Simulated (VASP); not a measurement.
# SbAs (zincblende type) (F-43m) in VASP: further runs, part 2 of 3

VASP 6.6.1. Earlier steps stand in the parts before.

## (3) Electric field gradients, PBEsol

INCAR reads:

```
SYSTEM = SbAs
PREC = Accurate ; ENCUT = 400
EDIFF = 1E-8 ; ISMEAR = -1
SIGMA = 0.05 ; LREAL = .FALSE.
LASPH = .TRUE. ; NELM = 120
ALGO = Normal ; ISIF = 2
LWAVE = .FALSE. ; LCHARG = .FALSE.
GGA = PS ; LEFG = .TRUE.
NBANDS = 12 ; GGA_COMPAT = .FALSE.
```

KPOINTS reads:

```
Automatic mesh
0
G
  9 9 9
  0 0 0
```

POSCAR reads:

```
SbAs
1.0
    0.0000000000      3.2749750562      3.2749750562
    3.2749750562      0.0000000000      3.2749750562
    3.2749750562      3.2749750562      0.0000000000
As Sb
1 1
Direct
    0.0000000000      0.0000000000      0.0000000000
    0.2500000000      0.2500000000      0.2500000000
```

Potentials or basis: VASP PAW PBE potentials, release 64 (As, Sb).

Launch:

```
cat potpaw_PBE.64/As/POTCAR potpaw_PBE.64/Sb/POTCAR > POTCAR
mpirun -np 1 vasp_std > vasp.out
```

OUTCAR:

```text
SYSTEM = SbAs
   PREC = Accurate
   ENCUT = 400
   EDIFF = 1E-8
   ISMEAR = -1
   LREAL = .FALSE.
   LASPH = .TRUE.
   NELM = 120
   ISIF = 2
   GGA = PS

 ion  position               nearest neighbor table
   1  0.000  0.000  0.000-   2 2.84   2 2.84   2 2.84   2 2.84
   2  0.250  0.250  0.250-   1 2.84   1 2.84   1 2.84   1 2.84

  LATTYP: Found a face centered cubic cell.
 ALAT       =     6.5499501124

  Lattice vectors:

 A1 = (   0.0000000000,   3.2749750562,   3.2749750562)
 A2 = (   3.2749750562,   0.0000000000,   3.2749750562)
 A3 = (   3.2749750562,   3.2749750562,   0.0000000000)

Analysis of symmetry for initial positions (statically):
=====================================================================
 Subroutine PRICEL returns:
 Original cell was already a primitive cell.

 Routine SETGRP: Setting up the symmetry group for a
 face centered cubic supercell.

 Subroutine GETGRP returns: Found 24 space group operations
 (whereof 24 operations were pure point group operations)
 out of a pool of 48 trial point group operations.

The static configuration has the point symmetry T_d .

Analysis of symmetry for dynamics (positions and initial velocities):
=====================================================================
 Subroutine PRICEL returns:
 Original cell was already a primitive cell.

 Routine SETGRP: Setting up the symmetry group for a
 face centered cubic supercell.

 Subroutine GETGRP returns: Found 24 space group operations
 (whereof 24 operations were pure point group operations)
 out of a pool of 48 trial point group operations.

The dynamic configuration has the point symmetry T_d .

 Subroutine INISYM returns: Found 24 space group operations
 (whereof 24 operations are pure point group operations),
 and found     1 'primitive' translations

----------------------------------------------------------------------------------------

                                     Primitive cell

  volume of cell :      70.2512

  direct lattice vectors                    reciprocal lattice vectors
     0.000000000  3.274975056  3.274975056    -0.152672919  0.152672919  0.152672919
     3.274975056  0.000000000  3.274975056     0.152672919 -0.152672919  0.152672919
     3.274975056  3.274975056  0.000000000     0.152672919  0.152672919 -0.152672919

  length of vectors
     4.631514141  4.631514141  4.631514141     0.264437252  0.264437252  0.264437252

  position of ions in fractional coordinates (direct lattice)
     0.000000000  0.000000000  0.000000000
     0.250000000  0.250000000  0.250000000

  ion indices of the primitive-cell ions
   primitive index   ion index
                 1           1
                 2           2

----------------------------------------------------------------------------------------

 KPOINTS: Automatic mesh

Automatic generation of k-mesh.
 Grid dimensions read from file:
 generate k-points for:    9    9    9
[... 80 lines left out ...]
   EFERMI_NEDOS =   21; number of points for ismear=-14 and -15
   IALGO  =     38    algorithm
   IMIX   =      4    mixing-type and parameters
     AMIX     =   0.40;   BMIX     =  1.00
     AMIX_MAG =   1.60;   BMIX_MAG =  1.00
  volume/ion in A,a.u.               =      35.13       237.04
  Fermi-wavevector in a.u.,A,eV,Ry     =   0.854785  1.615309  9.941195  0.730657
  Thomas-Fermi vector in A             =   1.971434
   LORBIT       =      0    0 simple, 1 ext, 2 COOP (PROOUT), +10 PAW based schemes
   GGA     = PS    functional components
   LHFCALC =     F    Hartree Fock is set to
   AEXX    =    0.0000 exact exchange contribution
   IVDW    =     0    specifies the selected vdW correction
   LEPSILON=     F    determine dielectric tensor
   LRPA    =     F    only Hartree local field effects (RPA)
 non-spin polarized calculation
  energy-cutoff  :      400.00
  volume of cell :       70.25
 maximum number of plane-waves:      1299
 NGX is ok and might be reduce to    30
   NGX = 15   NGY = 15   NGZ = 15

 number of electron      10.0000002 magnetization

 Free energy of the ion-electron system (eV)
  ---------------------------------------------------
  ext. energy  EPLUGINS =         0.00000000
  ---------------------------------------------------
  free energy    TOTEN  =        -8.89821351 eV

  energy without entropy =       -8.88304733  energy(sigma->0) =       -8.89063042

 E-fermi :   3.3773     XC(G=0):  -8.3838

 val. band max:        3.3699672972   @ k =  -0.4444   0.4444   0.0000
 cond. band min:       3.4037045277   @ k =   0.4444   0.3333   0.0000
 fundamental gap:      0.0337372305
 Fermi energy:         3.3772935357

 k-point     1 :       0.0000    0.0000    0.0000
  band No.  band energies     occupation
      1      -9.0988      2.00000
      2      -2.2698      2.00000
      3       1.5482      2.00000
      4       1.5482      2.00000
      5       1.5482      2.00000
      6       4.1035      0.00000
      7       4.1035      0.00000
      8       4.1035      0.00000
      9       7.7130      0.00000
     10      10.5232      0.00000
     11      10.5232      0.00000
     12      11.8019      0.00000
[... 331 lines left out ...]
 k-point    24 :       0.4444    0.4444    0.0000
  band No.  band energies     occupation
      1      -7.4363      2.00000
      2      -5.7892      2.00000
      3      -0.1802      2.00000
      4      -0.1802      2.00000
      5       2.7730      1.99999
      6       3.0305      1.99806
      7       7.8316      0.00000
      8       7.8316      0.00000
      9       9.2544      0.00000
     10      10.8246      0.00000
     11      12.8062      0.00000
     12      12.8063      0.00000

 [... further k-points ...]

------------------------ aborting loop because EDIFF is reached ----------------------------------------

  FORCE on cell =-STRESS in cart. coord.  units (eV):
  Direction    XX          YY          ZZ          XY          YZ          ZX
  --------------------------------------------------------------------------------------
  -------------------------------------------------------------------------------------
  Total       -0.7994813     -0.7994813     -0.7994813     -0.0000000     -0.0000000     -0.0000000
  in kB      -18.2332853    -18.2332853    -18.2332853     -0.0000000     -0.0000000     -0.0000000
  external PRESSURE =     -18.2332853 kB  Pullay stress =       0.0000000 kB

 VOLUME and BASIS-vectors are now :
 -----------------------------------------------------------------------------
  energy-cutoff  :      400.00
  volume of cell :       70.25
      direct lattice vectors                 reciprocal lattice vectors
     0.000000000  3.274975056  3.274975056    -0.152672919  0.152672919  0.152672919
     3.274975056  0.000000000  3.274975056     0.152672919 -0.152672919  0.152672919
     3.274975056  3.274975056  0.000000000     0.152672919  0.152672919 -0.152672919

 POSITION                                       TOTAL-FORCE (eV/Angst)
 -----------------------------------------------------------------------------------
      0.00000      0.00000      0.00000        -0.000000     -0.000000     -0.000000
      1.63749      1.63749      1.63749         0.000000      0.000000      0.000000
 -----------------------------------------------------------------------------------
    total drift:                               -0.000000     -0.000000     -0.000000

  FREE ENERGIE OF THE ION-ELECTRON SYSTEM (eV)
  ---------------------------------------------------
  free  energy   TOTEN  =        -8.8982135076 eV

  energy  without entropy=       -8.8830473260  energy(sigma->0) =       -8.89063042

 Electric field gradients (V/A^2)
---------------------------------------------------------------------
 ion       V_xx      V_yy      V_zz      V_xy      V_xz      V_yz
---------------------------------------------------------------------
   1      -0.000    -0.000     0.000     0.000     0.000     0.000
   2      -0.000    -0.000    -0.000     0.000     0.000     0.000
---------------------------------------------------------------------

 Electric field gradients after diagonalization (V/A^2)
 (convention: |V_zz| > |V_xx| > |V_yy|)
----------------------------------------------------------------------
 ion       V_xx      V_yy      V_zz     asymmetry (V_yy - V_xx)/ V_zz
----------------------------------------------------------------------
   1      -0.000    -0.000     0.001       0.000
   2      -0.000    -0.000     0.000       0.000
----------------------------------------------------------------------

           NMR quadrupolar parameters

 Cq : quadrupolar parameter    Cq=e*Q*V_zz/h
 eta: asymmetry parameters     (V_yy - V_xx)/ V_zz
 Q  : nuclear electric quadrupole moment in mb (millibarn)
----------------------------------------------------------------------
 ion       Cq(MHz)       eta       Q (mb)
----------------------------------------------------------------------
   1       0.000       0.000       1.000
   2       0.000       0.000       1.000
----------------------------------------------------------------------
```

OSZICAR:

```text
N       E                     dE             d eps       ncg     rms          rms(c)
DAV:   1     0.219139746840E+02    0.21914E+02   -0.31974E+03   840   0.536E+02
DAV:   2    -0.728129092349E+01   -0.29195E+02   -0.27872E+02  1116   0.915E+01
DAV:   3    -0.897226619172E+01   -0.16910E+01   -0.16641E+01  1044   0.218E+01
DAV:   4    -0.898851564196E+01   -0.16249E-01   -0.16247E-01   912   0.268E+00
DAV:   5    -0.898872728122E+01   -0.21164E-03   -0.21164E-03  1052   0.327E-01    0.287E+00
DAV:   6    -0.890794697260E+01    0.80780E-01   -0.39278E-01   864   0.176E+00    0.182E+00
DAV:   7    -0.890132212250E+01    0.66249E-02   -0.22504E-02   968   0.818E-01    0.808E-01
DAV:   8    -0.889824059579E+01    0.30815E-02   -0.52210E-03   888   0.354E-01    0.817E-02
DAV:   9    -0.889818298004E+01    0.57616E-04   -0.79105E-04   984   0.121E-01    0.330E-02
DAV:  10    -0.889820909234E+01   -0.26112E-04   -0.53366E-05   876   0.400E-02    0.117E-02
DAV:  11    -0.889821310502E+01   -0.40127E-05   -0.72218E-06   964   0.125E-02    0.322E-03
DAV:  12    -0.889821344580E+01   -0.34078E-06   -0.13186E-06   892   0.548E-03    0.152E-03
DAV:  13    -0.889821345277E+01   -0.69685E-08   -0.10875E-07  1020   0.136E-03    0.103E-03
DAV:  14    -0.889821355008E+01   -0.97315E-07   -0.23674E-08   868   0.812E-04    0.769E-04
DAV:  15    -0.889821350971E+01    0.40366E-07   -0.21123E-09   464   0.206E-04    0.536E-05
DAV:  16    -0.889821350757E+01    0.21480E-08   -0.19823E-10   444   0.828E-05
   1 F= -.88982135E+01 E0= -.88906304E+01  d E =-.151662E-01
```

stdout:

```text
POSCAR found type information on POSCAR AsSb
 POSCAR found :  2 types and       2 ions
 scaLAPACK will be used
 -----------------------------------------------------------------------------
|                                                                             |
|                                                                             |
|     You enforced a specific xc type in the INCAR file but a different       |
|     I HOPE YOU KNOW WHAT YOU ARE DOING!                                     |
|                                                                             |
 -----------------------------------------------------------------------------

 LDA part: xc-table for (Slater+PW92), standard interpolation
 POSCAR, INCAR and KPOINTS ok, starting setup
 FFT: planning ... GRIDC
 FFT: planning ... GRID_SOFT
 FFT: planning ... GRID
 WAVECAR not read
 entering main loop
ion   1

ion   2
```

Wall time 39 s (1 thread of Intel Xeon 8259CL, shared host); peak memory 0.18 GiB.

Results:

```
Free energy                             : -8.8982 eV
Pressure                                : -1.8 GPa
Band gap on the k mesh                  : zero (bands 5 and 6 overlap by 0.89 eV)
Largest electric field gradient by atom : under 0.05 V/Å² on every atom
```

Levels at points of the mesh, in eV from the Fermi level:
```
           k point  band 2  band 3  band 4  band 5  band 6  band 7  band 8  band 9
(0.00, 0.00, 0.00)   -5.65   -1.83   -1.83   -1.83    0.73    0.73    0.73    4.34
```

Caveat: the PAW data sets were made with another functional, which shifts forces and pressure a little; spin-orbit coupling is left out, which moves the levels of the heavy elements.

## (4) Electric field gradients, r2SCAN

POSCAR is that of step 3.

INCAR.step1 reads:

```
SYSTEM = SbAs
PREC     = Accurate       ! precision mode
ENCUT    = 440            ! plane-wave cutoff, eV
ISMEAR   = -1             ! smearing method
SIGMA    = 0.05           ! smearing width, eV
LREAL    = .False.        ! projectors in reciprocal space
LASPH    = .True.         ! aspherical terms in the spheres
NELM     = 120            ! most SCF steps
NBANDS   = 12             ! bands
GGA      = PE             ! functional
ALGO     = Normal         ! electronic algorithm
EDIFF    = 1E-5           ! SCF threshold, eV
LWAVE    = .True.         ! write WAVECAR
LCHARG   = .False.        ! write CHGCAR
GGA_COMPAT= .False.
```

INCAR.step2 reads:

```
SYSTEM = SbAs
PREC     = Accurate       ! precision mode
ENCUT    = 440            ! plane-wave cutoff, eV
EDIFF    = 1E-8           ! SCF threshold, eV
ISMEAR   = -1             ! smearing method
SIGMA    = 0.05           ! smearing width, eV
LREAL    = .False.        ! projectors in reciprocal space
LASPH    = .True.         ! aspherical terms in the spheres
NELM     = 120            ! most SCF steps
ALGO     = Normal         ! electronic algorithm
ISIF     = 2              ! what is computed and relaxed
LWAVE    = .False.        ! write WAVECAR
LCHARG   = .False.        ! write CHGCAR
METAGGA  = R2SCAN         ! meta-GGA
LMIXTAU  = .True.       
LEFG     = .True.       
NBANDS   = 12             ! bands
ISTART   = 1            
GGA_COMPAT= .False.
```

KPOINTS reads:

```
regular mesh
0
Gamma
  9 9 9
  0 0 0
```

Potentials or basis: VASP PAW PBE potentials, release 64 (As, Sb).

Launch:

```
cat potpaw_PBE.64/As/POTCAR potpaw_PBE.64/Sb/POTCAR > POTCAR
cp INCAR.step1 INCAR
mpirun -np 1 vasp_std > vasp.out
cp INCAR.step2 INCAR
mpirun -np 1 vasp_std > vasp.out
```

OUTCAR:

```text
SYSTEM = SbAs
   PREC = Accurate
   ENCUT = 440
   EDIFF = 1E-8
   ISMEAR = -1
   LREAL = .False.
   LASPH = .True.
   NELM = 120
   ISIF = 2
   METAGGA = R2SCAN
   ISTART = 1

 ion  position               nearest neighbor table
   1  0.000  0.000  0.000-   2 2.84   2 2.84   2 2.84   2 2.84
   2  0.250  0.250  0.250-   1 2.84   1 2.84   1 2.84   1 2.84

  LATTYP: Found a face centered cubic cell.
 ALAT       =     6.5499501124

  Lattice vectors:

 A1 = (   0.0000000000,   3.2749750562,   3.2749750562)
 A2 = (   3.2749750562,   0.0000000000,   3.2749750562)
 A3 = (   3.2749750562,   3.2749750562,   0.0000000000)

Analysis of symmetry for initial positions (statically):
=====================================================================
 Subroutine PRICEL returns:
 Original cell was already a primitive cell.

 Routine SETGRP: Setting up the symmetry group for a
 face centered cubic supercell.

 Subroutine GETGRP returns: Found 24 space group operations
 (whereof 24 operations were pure point group operations)
 out of a pool of 48 trial point group operations.

The static configuration has the point symmetry T_d .

Analysis of symmetry for dynamics (positions and initial velocities):
=====================================================================
 Subroutine PRICEL returns:
 Original cell was already a primitive cell.

 Routine SETGRP: Setting up the symmetry group for a
 face centered cubic supercell.

 Subroutine GETGRP returns: Found 24 space group operations
 (whereof 24 operations were pure point group operations)
 out of a pool of 48 trial point group operations.

The dynamic configuration has the point symmetry T_d .
[... 502 lines left out ...]
      3      -0.4067      2.00000
      4      -0.4067      2.00000
      5       2.8755      1.99999
      6       3.1219      1.99816
      7       8.0832      0.00000
      8       8.0832      0.00000
      9       9.7031      0.00000
     10      11.3606      0.00000
     11      13.3360      0.00000
     12      13.3386      0.00000

 [... further k-points ...]

------------------------ aborting loop because EDIFF is reached ----------------------------------------

  FORCE on cell =-STRESS in cart. coord.  units (eV):
  Direction    XX          YY          ZZ          XY          YZ          ZX
  --------------------------------------------------------------------------------------
  -------------------------------------------------------------------------------------
  Total       -0.3905226     -0.3905226     -0.3905226      0.0000000     -0.0000000     -0.0000000
  in kB       -8.9064124     -8.9064124     -8.9064124      0.0000000     -0.0000000     -0.0000000
  external PRESSURE =      -8.9064124 kB  Pullay stress =       0.0000000 kB

 VOLUME and BASIS-vectors are now :
 -----------------------------------------------------------------------------
  energy-cutoff  :      440.00
  volume of cell :       70.25
      direct lattice vectors                 reciprocal lattice vectors
     0.000000000  3.274975056  3.274975056    -0.152672919  0.152672919  0.152672919
     3.274975056  0.000000000  3.274975056     0.152672919 -0.152672919  0.152672919
     3.274975056  3.274975056  0.000000000     0.152672919  0.152672919 -0.152672919

 POSITION                                       TOTAL-FORCE (eV/Angst)
 -----------------------------------------------------------------------------------
      0.00000      0.00000      0.00000         0.000000      0.000000      0.000000
      1.63749      1.63749      1.63749        -0.000000     -0.000000     -0.000000
 -----------------------------------------------------------------------------------
    total drift:                                0.000000      0.000000      0.000000

  FREE ENERGIE OF THE ION-ELECTRON SYSTEM (eV)
  ---------------------------------------------------
  free  energy   TOTEN  =       -39.6475257612 eV

  energy  without entropy=      -39.6330878323  energy(sigma->0) =      -39.64030680

 Electric field gradients (V/A^2)
---------------------------------------------------------------------
 ion       V_xx      V_yy      V_zz      V_xy      V_xz      V_yz
---------------------------------------------------------------------
   1       0.000    -0.000     0.000    -0.000    -0.000    -0.000
   2      -0.000    -0.000    -0.000    -0.000    -0.000    -0.000
---------------------------------------------------------------------

 Electric field gradients after diagonalization (V/A^2)
 (convention: |V_zz| > |V_xx| > |V_yy|)
----------------------------------------------------------------------
 ion       V_xx      V_yy      V_zz     asymmetry (V_yy - V_xx)/ V_zz
----------------------------------------------------------------------
   1       0.000     0.000    -0.001       0.000
   2       0.000     0.000    -0.000       0.000
----------------------------------------------------------------------

           NMR quadrupolar parameters

 Cq : quadrupolar parameter    Cq=e*Q*V_zz/h
 eta: asymmetry parameters     (V_yy - V_xx)/ V_zz
 Q  : nuclear electric quadrupole moment in mb (millibarn)
----------------------------------------------------------------------
 ion       Cq(MHz)       eta       Q (mb)
----------------------------------------------------------------------
   1      -0.000       0.000       1.000
   2      -0.000       0.000       1.000
----------------------------------------------------------------------
```

Run time: 2.4 min. Hardware: 1 thread of Intel Xeon 8259CL, shared host; peak memory 0.2 GiB.

Results:

```yaml
Free_energy: -39.6475 eV
Pressure: -0.9 GPa
Band_gap_on_the_k_mesh: zero (bands 5 and 6 overlap by 0.90 eV)
Largest_electric_field_gradient_by_atom: under 0.05 V/Å² on every atom
```

Caveat: the PAW data sets were made with another functional, which shifts forces and pressure a little; spin-orbit coupling is left out, which moves the levels of the heavy elements.

[end of part 2 of 3]

The gap in the log of VASP goes by the Fermi energy; the results here count the filled bands.